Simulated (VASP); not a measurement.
**Hf2Sb: density of states with LAK**

Crystal: Hf2Sb.

```
Hf Sb
1.0
     4.58193    0.00000    0.00000
     0.00000    4.58193    0.00000
     0.00000    0.00000    3.02134
Hf Sb
2 1
Direct
  0.50000 0.00000 0.50000
  0.00000 0.50000 0.50000
  0.00000 0.00000 0.00000
```

The cell was built by a generator and needn't be a form met in nature.

The cell isn't the ideal one: volume scaled by 0.96.

* Program: VASP 6.6.1
* Task: density of states
* Functional: LAK
* Potentials or basis: VASP PAW PBE potentials, release 64 (Hf_pv, Sb)
* Cutoff: 520 eV
* k mesh: 6 × 6 × 9
* Occupations: tetrahedron
* Spin: no spin polarisation
* Further INCAR settings: LASPH = False; ALGO = Normal; EDIFF = 1e-06; NBANDS = 20

The pressure is 30.6 GPa, the band gap on the k mesh is none (metal or under the smearing width) and the valence electrons inside the program's atomic spheres are Hf 8.54; Sb 2.72.

Stress tensor (GPa, compression positive):
```
24.10  0.00  0.00
 0.00 24.10  0.00
 0.00  0.00 43.61
```

Levels at points of the mesh, in eV from the Fermi level:
```tsv
k point	band 9	band 10	band 11	band 12	band 13	band 14	band 15	band 16	band 17	band 18
(0.00, 0.00, 0.00)	-3.21	-3.21	-2.27	-2.00	-1.78	3.09	3.09	3.96	4.34	5.58
(0.50, 0.00, 0.00)	-3.93	-2.38	-1.19	-0.83	-0.61	0.92	1.88	3.49	4.12	4.65
(0.50, 0.50, 0.00)	-7.28	-1.42	-1.42	-1.35	-0.29	1.27	1.27	3.63	4.68	6.22
```

States per cell in windows of 1 eV (zero at the Fermi level; states under -8 eV left out):
```
from (eV)  total  Hf1_d  Hf2_d  Sb3_p  Hf1_p  Hf2_p  Sb3_d
     -8.0   0.25   0.02   0.02   0.06   0.01   0.01   0.00
     -7.0   0.86   0.04   0.04   0.20   0.03   0.03   0.00
     -6.0   1.11   0.07   0.07   0.26   0.05   0.05   0.00
     -5.0   1.88   0.19   0.19   0.47   0.11   0.11   0.00
     -4.0   1.18   0.11   0.11   0.27   0.09   0.09   0.01
     -3.0   0.61   0.11   0.11   0.06   0.02   0.02   0.01
     -2.0   2.23   0.47   0.47   0.06   0.09   0.09   0.04
     -1.0   2.87   0.70   0.70   0.11   0.10   0.10   0.05
      0.0   1.52   0.38   0.38   0.09   0.05   0.05   0.04
      1.0   2.63   0.71   0.71   0.09   0.09   0.09   0.07
      2.0   2.66   0.75   0.75   0.04   0.15   0.15   0.08
      3.0   2.89   0.87   0.87   0.04   0.15   0.15   0.08
      4.0   1.63   0.51   0.51   0.03   0.08   0.08   0.04
      5.0   1.60   0.47   0.47   0.07   0.05   0.05   0.03
      6.0   1.78   0.56   0.56   0.08   0.04   0.04   0.04
      7.0   0.29   0.11   0.11   0.01   0.01   0.01   0.01
```

Run time: 3.7 min on 1 thread of Intel(R) Xeon(R) 6975P-C (Granite Rapids), with other jobs on the host, peak memory 0.22 GiB.

Caveat: the PAW data sets were made with another functional, which shifts forces and pressure a little; tetrahedron occupations give inexact forces and stress in metals. The run has no spin-orbit coupling, so splittings on Hf, Sb are missing.
